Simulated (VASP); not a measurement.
# Rb2NaBiF6 in VASP: notebook, part 2 of 3

VASP 6.6.1.

## (3) Single point, PBE

Contents of INCAR:

```
SYSTEM = Rb2NaBiF6
ALGO = Normal
EDIFF = 1E-6
ENCUT = 520
GGA = PE
ISIF = 2
ISMEAR = -1
LASPH = .True.
LCHARG = .False.
LREAL = .False.
LWAVE = .False.
NBANDS = 52
NELM = 100
PREC = Accurate
SIGMA = 0.1
```

Contents of KPOINTS:

```
k-points
0
Gamma
  2 3 3
  0 0 0
```

Contents of POSCAR:

```
Rb2NaBiF6
1.0
    6.8714860000     -0.3650950000     -0.6529390000
    0.6908350000      5.8945830000      0.8018670000
    0.5335260000      0.4776670000      5.1144110000
Bi Rb Na F
1 2 1 6
Direct
    0.0979772293      0.2675996895      0.3206321889
    0.3951640612      0.8498591059      0.1704270649
    0.7983137476      0.7871527454      0.6908184285
    0.2609804351      0.4946193337      0.7689058199
    0.6148866966      0.1604903835      0.3285974792
    0.9665994888      0.9803212385      0.0892101267
    0.7874118055      0.3958091101      0.1367112680
    0.1988991103      0.9034909084      0.6336755966
    0.5878173784      0.3116881527      0.7674059530
    0.1506948645      0.1709633195      0.8161699773
```

Potentials or basis: VASP PAW PBE potentials, release 64 (Bi_d, Rb_sv, Na_pv, F).

Command:

```sh
$ cat potpaw_PBE.64/Bi_d/POTCAR potpaw_PBE.64/Rb_sv/POTCAR potpaw_PBE.64/Na_pv/POTCAR potpaw_PBE.64/F/POTCAR > POTCAR
$ mpirun -np 1 vasp_std > vasp.out
```

OUTCAR:

```text
SYSTEM = Rb2NaBiF6
   EDIFF = 1E-6
   ENCUT = 520
   GGA = PE
   ISIF = 2
   ISMEAR = -1
   LASPH = .True.
   LREAL = .False.
   NELM = 100
   PREC = Accurate

 ion  position               nearest neighbor table
   1  0.098  0.268  0.321-   7 2.37   8 2.46  10 2.51   6 2.52  10 2.82   4 3.09   4 3.18   2 3.39
                             3 3.77   2 4.05   3 4.38   3 4.44
   2  0.395  0.850  0.170-   5 2.73  10 2.82   8 2.82   6 3.03   8 3.03   9 3.37   1 3.39   4 3.46
                             4 3.47   7 3.78   3 3.78   3 3.82   4 3.99   1 4.05   3 4.90   3 4.90
   3  0.798  0.787  0.691-   5 2.81   6 2.86   7 2.88   8 2.89   9 3.20   6 3.28   9 3.50   4 3.55
                            10 3.59   1 3.77   2 3.78   2 3.82   4 4.16   1 4.38   1 4.44   2 4.90
   4  0.261  0.495  0.769-  10 2.08   1 3.09   1 3.18   2 3.46   2 3.47   3 3.55   2 3.99   3 4.16

   5  0.615  0.160  0.329-   2 2.73   3 2.81
   6  0.967  0.980  0.089-   1 2.52   3 2.86   2 3.03   3 3.28
   7  0.787  0.396  0.137-   1 2.37   3 2.88   2 3.78
   8  0.199  0.903  0.634-   1 2.46   2 2.82   3 2.89   2 3.03
   9  0.588  0.312  0.767-   3 3.20   2 3.37   3 3.50
  10  0.151  0.171  0.816-   4 2.08   1 2.51   1 2.82   2 2.82   3 3.59

  LATTYP: Found a triclinic cell.
 ALAT       =     5.9888523464
 B/A-ratio  =     0.8623191470
 C/A-ratio  =     1.1541588225
 COS(alpha) =     0.0042672501
 COS(beta)  =     0.0500395372
 COS(gamma) =     0.2355550476

  Lattice vectors:

 A1 = (   0.6908350000,   5.8945830000,   0.8018670000)
 A2 = (   0.5335260000,   0.4776670000,   5.1144110000)
 A3 = (   6.8714860000,  -0.3650950000,  -0.6529390000)

Analysis of symmetry for initial positions (statically):
=====================================================================
 Subroutine PRICEL returns:
 Original cell was already a primitive cell.

 Routine SETGRP: Setting up the symmetry group for a
 triclinic supercell.

 Subroutine GETGRP returns: Found  1 space group operations
 (whereof  1 operations were pure point group operations)
 out of a pool of  2 trial point group operations.

The static configuration has the point symmetry C_1 .

[... 141 lines left out ...]
   IVDW    =     0    specifies the selected vdW correction
   LEPSILON=     F    determine dielectric tensor
   LRPA    =     F    only Hartree local field effects (RPA)
 non-spin polarized calculation
  energy-cutoff  :      520.00
  volume of cell :      207.50
 maximum number of plane-waves:      5605
 NGX is ok and might be reduce to    54
   NGX = 25   NGY = 23   NGZ = 19

 number of electron      81.9999981 magnetization

 Free energy of the ion-electron system (eV)
  ---------------------------------------------------
  ext. energy  EPLUGINS =         0.00000000
  ---------------------------------------------------
  free energy    TOTEN  =       -33.61257460 eV

  energy without entropy =      -33.46903507  energy(sigma->0) =      -33.54080483

 E-fermi :   0.5382     XC(G=0):  -8.1791

 val. band max:        0.4093913467   @ k =   0.0000   0.0000   0.0000
 cond. band min:       0.7052007744   @ k =   0.5000  -0.3333   0.3333
 fundamental gap:      0.2958094278
 Fermi energy:         0.5382310721

 k-point     1 :       0.0000    0.0000    0.0000
  band No.  band energies     occupation
      1     -25.8370      2.00000
      2     -25.1339      2.00000
      3     -23.8651      2.00000
      4     -23.8648      2.00000
      5     -23.8102      2.00000
      6     -23.7634      2.00000
[... 539 lines left out ...]
     51       7.9969      0.00000
     52       8.3634      0.00000

------------------------ aborting loop because EDIFF is reached ----------------------------------------

  FORCE on cell =-STRESS in cart. coord.  units (eV):
  Direction    XX          YY          ZZ          XY          YZ          ZX
  --------------------------------------------------------------------------------------
  -------------------------------------------------------------------------------------
  Total       -4.0284993      0.3670680      4.3162450      5.1599626      1.1414207     -8.2583651
  in kB      -31.1058973      2.8343007     33.3277142     39.8424466      8.8134347    -63.7666384
  external PRESSURE =       1.6853725 kB  Pullay stress =       0.0000000 kB

 VOLUME and BASIS-vectors are now :
 -----------------------------------------------------------------------------
  energy-cutoff  :      520.00
  volume of cell :      207.50
      direct lattice vectors                 reciprocal lattice vectors
     6.871486000 -0.365095000 -0.652939000     0.143444684 -0.014966010 -0.013566117
     0.690835000  5.894583000  0.801867000     0.007495824  0.171048350 -0.016757231
     0.533526000  0.477667000  5.114411000     0.017137843 -0.028728610  0.196421293

 POSITION                                       TOTAL-FORCE (eV/Angst)
 -----------------------------------------------------------------------------------
      1.02918      1.69477      1.79045        -3.215603     -2.189583     -0.431814
      3.39340      4.94670      1.29509         0.712010      0.222979     -0.533578
      6.39796      4.67846      3.64307        -0.238383      0.281368      0.072861
      2.54525      3.18757      4.15872         1.367778      0.337290     -0.271143
      4.51137      0.87849      1.40779        -2.321535     -1.882925      1.089061
      7.36681      5.46830      0.61121        -0.039455     -0.700926      2.943440
      5.75707      2.11095      0.50245         3.942013      1.521415     -0.096643
      2.32898      5.55577      3.83549        -0.111332     -2.316114     -2.137508
      4.66393      1.98923      3.79095        -0.943138      0.887513     -0.051936
      1.58905      1.34260      4.21292         0.847645      3.838981     -0.582740
 -----------------------------------------------------------------------------------
    total drift:                               -0.002142      0.000725      0.000049

  FREE ENERGIE OF THE ION-ELECTRON SYSTEM (eV)
  ---------------------------------------------------
  free  energy   TOTEN  =       -33.6125745961 eV

  energy  without entropy=      -33.4690350693  energy(sigma->0) =      -33.54080483
```

OSZICAR:

```text
N       E                     dE             d eps       ncg     rms          rms(c)
DAV:   1     0.881138405978E+03    0.88114E+03   -0.41161E+04  1040   0.162E+03
DAV:   2     0.703691849855E+02   -0.81077E+03   -0.76394E+03  1184   0.424E+02
DAV:   3    -0.394714392283E+02   -0.10984E+03   -0.10812E+03  1128   0.173E+02
[... 11 lines left out ...]
DAV:  15    -0.336125232849E+02   -0.94210E-05   -0.48660E-04  1224   0.114E-01    0.481E-02
DAV:  16    -0.336125712500E+02   -0.47965E-04   -0.92606E-05  1128   0.576E-02    0.176E-02
DAV:  17    -0.336125754034E+02   -0.41534E-05   -0.22078E-05  1344   0.224E-02    0.165E-02
DAV:  18    -0.336125740830E+02    0.13204E-05   -0.10228E-05   964   0.150E-02    0.504E-03
DAV:  19    -0.336125745961E+02   -0.51313E-06   -0.18367E-06   816   0.791E-03
   1 F= -.33612575E+02 E0= -.33540805E+02  d E =-.143540E+00
```

Run time: 88 s. Hardware: 1 thread of Intel Xeon 6975P-C (Granite Rapids), shared host; peak memory 0.36 GiB.

What came out:

| Property | Result |
| --- | --- |
| Free energy | -33.6126 eV |
| Pressure | 0.2 GPa |
| Largest force | 4.227 eV/Å |
| Band gap on the k mesh | 0.30 eV (least direct gap 0.35 eV) |

Forces on the atoms (eV/Å):
```
Bi  -3.216 -2.190 -0.432
Rb   0.712  0.223 -0.534
Rb  -0.238  0.281  0.073
Na   1.368  0.337 -0.271
F   -2.322 -1.883  1.089
F   -0.039 -0.701  2.943
F    3.942  1.521 -0.097
F   -0.111 -2.316 -2.138
F   -0.943  0.888 -0.052
F    0.848  3.839 -0.583
```

Caveat: the k points lie up to 0.46 Å⁻¹ apart; spin-orbit coupling is left out, which moves the levels of the heavy elements.

## (4) Single point, PBE

Contents of INCAR:

```
SYSTEM = Rb2NaBiF6
ALGO = Normal ; EDIFF = 1E-7
ENCUT = 520 ; GGA = PE
ISIF = 2 ; ISMEAR = -1
LASPH = .True. ; LCHARG = .False.
LREAL = .False. ; LWAVE = .False.
NBANDS = 52 ; NELM = 100
PREC = Accurate ; SIGMA = 0.1
```

KPOINTS is that of step 3.

Contents of POSCAR:

```
Rb2NaBiF6
1.0
    6.8714860000     -0.3650950000     -0.6529390000
    0.6908350000      5.8945830000      0.8018670000
    0.5335260000      0.4776670000      5.1144110000
Bi Rb Na F
1 2 1 6
Direct
    0.0989571671      0.2677194194      0.3213419152
    0.3949166070      0.8522385222      0.1665352095
    0.7961313944      0.7881878839      0.6937253151
    0.2625452085      0.4898521751      0.7640775667
    0.6051812903      0.1454047117      0.3388898989
    0.9517697586      0.9662997630      0.1238566283
    0.8006890589      0.4116115398      0.1343471228
    0.2065495331      0.8820306977      0.6119703591
    0.5834750261      0.3115774569      0.7606881652
    0.1508262569      0.2028196274      0.8083890753
```

Potentials or basis: VASP PAW PBE potentials, release 64 (Bi_d, Rb_sv, Na_pv, F).

Command:

```sh
$ cat potpaw_PBE.64/Bi_d/POTCAR potpaw_PBE.64/Rb_sv/POTCAR potpaw_PBE.64/Na_pv/POTCAR potpaw_PBE.64/F/POTCAR > POTCAR
$ mpirun -np 1 vasp_std > vasp.out
```

OUTCAR:

```text
SYSTEM = Rb2NaBiF6
   EDIFF = 1E-7
   ENCUT = 520
   GGA = PE
   ISIF = 2
   ISMEAR = -1
   LASPH = .True.
   LREAL = .False.
   NELM = 100
   PREC = Accurate

 ion  position               nearest neighbor table
   1  0.099  0.268  0.321-   7 2.32  10 2.48   8 2.52   6 2.53  10 2.79   4 3.11   4 3.14   2 3.38
                             3 3.78   2 4.06   3 4.39   3 4.46
   2  0.395  0.852  0.167-   5 2.64   8 2.68  10 2.92   6 3.10   8 3.11   9 3.36   1 3.38   4 3.48
                             4 3.49   3 3.75   7 3.78   3 3.84   4 3.96   1 4.06   3 4.89   3 4.93
   3  0.796  0.788  0.694-   5 2.75   7 2.80   6 2.91   8 2.93   6 3.09   9 3.22   9 3.49   4 3.58
                            10 3.72   2 3.75   1 3.78   2 3.84   4 4.16   1 4.39   1 4.46   2 4.89
   4  0.263  0.490  0.764-  10 1.88   8 2.31   1 3.11   1 3.14   2 3.48   2 3.49   3 3.58   2 3.96
                             3 4.16
   5  0.605  0.145  0.339-   2 2.64   3 2.75
   6  0.952  0.966  0.124-   1 2.53   3 2.91   3 3.09   2 3.10
   7  0.801  0.412  0.134-   1 2.32   3 2.80   2 3.78
   8  0.207  0.882  0.612-   4 2.31   1 2.52   2 2.68   3 2.93   2 3.11
   9  0.583  0.312  0.761-   3 3.22   2 3.36   3 3.49
  10  0.151  0.203  0.808-   4 1.88   1 2.48   1 2.79   2 2.92   3 3.72

  LATTYP: Found a triclinic cell.
 ALAT       =     5.9888523464
 B/A-ratio  =     0.8623191470
 C/A-ratio  =     1.1541588225
 COS(alpha) =     0.0042672501
 COS(beta)  =     0.0500395372
 COS(gamma) =     0.2355550476

  Lattice vectors:

 A1 = (   0.6908350000,   5.8945830000,   0.8018670000)
 A2 = (   0.5335260000,   0.4776670000,   5.1144110000)
 A3 = (   6.8714860000,  -0.3650950000,  -0.6529390000)

Analysis of symmetry for initial positions (statically):
=====================================================================
 Subroutine PRICEL returns:
 Original cell was already a primitive cell.

 Routine SETGRP: Setting up the symmetry group for a
 triclinic supercell.

 Subroutine GETGRP returns: Found  1 space group operations
 (whereof  1 operations were pure point group operations)
 out of a pool of  2 trial point group operations.

The static configuration has the point symmetry C_1 .

Analysis of symmetry for dynamics (positions and initial velocities):
=====================================================================
 Subroutine PRICEL returns:
 Original cell was already a primitive cell.

 Routine SETGRP: Setting up the symmetry group for a
 triclinic supercell.

 Subroutine GETGRP returns: Found  1 space group operations
 (whereof  1 operations were pure point group operations)
 out of a pool of  2 trial point group operations.

The dynamic configuration has the point symmetry C_1 .

 Subroutine INISYM returns: Found  1 space group operations
 (whereof  1 operations are pure point group operations),
 and found     1 'primitive' translations

----------------------------------------------------------------------------------------

                                     Primitive cell

  volume of cell :     207.4967

  direct lattice vectors                    reciprocal lattice vectors
     6.871486000 -0.365095000 -0.652939000     0.143444684 -0.014966010 -0.013566117
     0.690835000  5.894583000  0.801867000     0.007495824  0.171048350 -0.016757231
     0.533526000  0.477667000  5.114411000     0.017137843 -0.028728610  0.196421293

[... 67 lines left out ...]
   number of dos      NEDOS =    301   number of ions     NIONS =     10
   total plane-waves  NPLWV = 103680
   dimension x,y,z NGX =    54 NGY =   48 NGZ =   40
   dimension x,y,z NGXF=   108 NGYF=   96 NGZF=   80
   ions per type =               1   2   1   6
   NGX,Y,Z   is equivalent  to a cutoff of  12.99, 13.32, 12.88 a.u.
   NGXF,Y,Z  is equivalent  to a cutoff of  25.98, 26.65, 25.75 a.u.
 SYSTEM =  Rb2NaBiF6
   PREC   = accura    normal or accurate (medium, high low for compatibility)
   ISTART =      0    job   : 0-new  1-cont  2-samecut
   ICHARG =      2    charge: 1-file 2-atom 10-const
   ISPIN  =      1    spin polarized calculation?
   LNONCOLLINEAR =      F non collinear calculations
   LSORBIT =      F    spin-orbit coupling
   LASPH  =      T    aspherical Exc in radial PAW
   ENCUT  =  520.0 eV  38.22 Ry    6.18 a.u.  12.85 11.14  9.60*2*pi/ulx,y,z
   NELM   =    100;   NELMIN=  2; NELMDL= -5     # of ELM steps
   EDIFF  = 0.1E-06   stopping-criterion for ELM
   LREAL  =      F    real-space projection
   EDIFFG = 0.1E-05   stopping-criterion for IOM
   NSW    =      0    number of steps for IOM
   IBRION =     -1    ionic relax: 0-MD 1-quasi-New 2-CG
   NFREE  =      0    steps in history (QN), initial steepest desc. (CG)
   ISIF   =      2    stress and relaxation
   ISYM   =      2    0-nonsym 1-usesym 2-fastsym
   POTIM  = 0.5000    time-step for ionic-motion
   TEBEG  =    0.0;   TEEND  =   0.0 temperature during run
   PSTRESS=    0.0 pullay stress
   NELECT =      82.0000    total number of electrons
   NUPDOWN=      -1.0000    fix difference up-down
   EMIN   =  10.00;   EMAX   =-10.00  energy-range for DOS
   EFERMI =   0.00;   METHOD = LEGACY
   ISMEAR =    -1;   SIGMA  =   0.10  broadening in eV -4-tet -1-fermi 0-gaus
   EFERMI_NEDOS =   21; number of points for ismear=-14 and -15
   IALGO  =     38    algorithm
   IMIX   =      4    mixing-type and parameters
     AMIX     =   0.40;   BMIX     =  1.00
     AMIX_MAG =   1.60;   BMIX_MAG =  1.00
  volume/ion in A,a.u.               =      20.75       140.03
  Fermi-wavevector in a.u.,A,eV,Ry     =   1.201367  2.270255 19.637056  1.443283
  Thomas-Fermi vector in A             =   2.337178
   LORBIT       =      0    0 simple, 1 ext, 2 COOP (PROOUT), +10 PAW based schemes
   GGA     = PE    functional components
   LHFCALC =     F    Hartree Fock is set to
   AEXX    =    0.0000 exact exchange contribution
   IVDW    =     0    specifies the selected vdW correction
   LEPSILON=     F    determine dielectric tensor
   LRPA    =     F    only Hartree local field effects (RPA)
 non-spin polarized calculation
  energy-cutoff  :      520.00
  volume of cell :      207.50
 maximum number of plane-waves:      5605
 NGX is ok and might be reduce to    54
   NGX = 25   NGY = 23   NGZ = 19

 number of electron      82.0000006 magnetization

 Free energy of the ion-electron system (eV)
  ---------------------------------------------------
  ext. energy  EPLUGINS =         0.00000000
  ---------------------------------------------------
  free energy    TOTEN  =       -35.39856933 eV

  energy without entropy =      -35.26396261  energy(sigma->0) =      -35.33126597

 E-fermi :   0.3604     XC(G=0):  -8.1678

 val. band max:        0.2517717761   @ k =  -0.0000   0.3333  -0.0000
 cond. band min:       0.5054241924   @ k =   0.5000  -0.3333   0.3333
 fundamental gap:      0.2536524163
 Fermi energy:         0.3604170739

 k-point     1 :       0.0000    0.0000    0.0000
  band No.  band energies     occupation
      1     -25.7449      2.00000
      2     -25.0232      2.00000
      3     -24.2232      2.00000
      4     -24.1808      2.00000
      5     -24.1183      2.00000
      6     -24.0553      2.00000
[... 539 lines left out ...]
     51       8.1185      0.00000
     52       8.5202      0.00000

------------------------ aborting loop because EDIFF is reached ----------------------------------------

  FORCE on cell =-STRESS in cart. coord.  units (eV):
  Direction    XX          YY          ZZ          XY          YZ          ZX
  --------------------------------------------------------------------------------------
  -------------------------------------------------------------------------------------
  Total       -5.5678481     -0.6648313      1.8195550      5.1140738      0.9635750     -6.5026776
  in kB      -42.9919184     -5.1334686     14.0496214     39.4881179      7.4402060    -50.2101674
  external PRESSURE =     -11.3585885 kB  Pullay stress =       0.0000000 kB

 VOLUME and BASIS-vectors are now :
 -----------------------------------------------------------------------------
  energy-cutoff  :      520.00
  volume of cell :      207.50
      direct lattice vectors                 reciprocal lattice vectors
     6.871486000 -0.365095000 -0.652939000     0.143444684 -0.014966010 -0.013566117
     0.690835000  5.894583000  0.801867000     0.007495824  0.171048350 -0.016757231
     0.533526000  0.477667000  5.114411000     0.017137843 -0.028728610  0.196421293

 POSITION                                       TOTAL-FORCE (eV/Angst)
 -----------------------------------------------------------------------------------
      1.03638      1.69546      1.79354        -3.416187     -2.370084     -0.450230
      3.39127      4.95896      1.27725         0.735949      0.105678     -0.706637
      6.38523      4.68674      3.66019        -0.207847      0.287637      0.016320
      2.55014      3.15660      4.12918         2.309619      1.848718     -0.296825
      4.43975      0.79803      1.45467        -1.632873     -0.997024      0.502605
      7.27371      5.40761      0.78685         1.093943      0.198355      1.626668
      5.85796      2.19812      0.49436         3.173865      0.616087      0.461227
      2.35514      5.41611      3.70228        -0.253191     -0.515013     -0.741151
      4.63044      1.98695      3.75934        -0.826393      0.820181      0.061314
      1.60781      1.52661      4.19859        -0.976885      0.005464     -0.473293
 -----------------------------------------------------------------------------------
    total drift:                               -0.001797     -0.001428      0.002595

  FREE ENERGIE OF THE ION-ELECTRON SYSTEM (eV)
  ---------------------------------------------------
  free  energy   TOTEN  =       -35.3985693344 eV

  energy  without entropy=      -35.2639626145  energy(sigma->0) =      -35.33126597
```

Run time: 88 s. Hardware: 1 thread of Intel Xeon 6975P-C (Granite Rapids), shared host; peak memory 0.36 GiB.

What came out:

- Free energy: -35.3986 eV
- Pressure: -1.1 GPa
- Largest force: 4.182 eV/Å
- Band gap on the k mesh: 0.25 eV (least direct gap 0.36 eV)

Forces on the atoms (eV/Å):
```
Bi  -3.416 -2.370 -0.450
Rb   0.736  0.106 -0.707
Rb  -0.208  0.288  0.016
Na   2.310  1.849 -0.297
F   -1.633 -0.997  0.503
F    1.094  0.198  1.627
F    3.174  0.616  0.461
F   -0.253 -0.515 -0.741
F   -0.826  0.820  0.061
F   -0.977  0.005 -0.473
```

Caveat: the k points lie up to 0.46 Å⁻¹ apart; spin-orbit coupling is left out, which moves the levels of the heavy elements.

(Continued in part 3 of 3.)
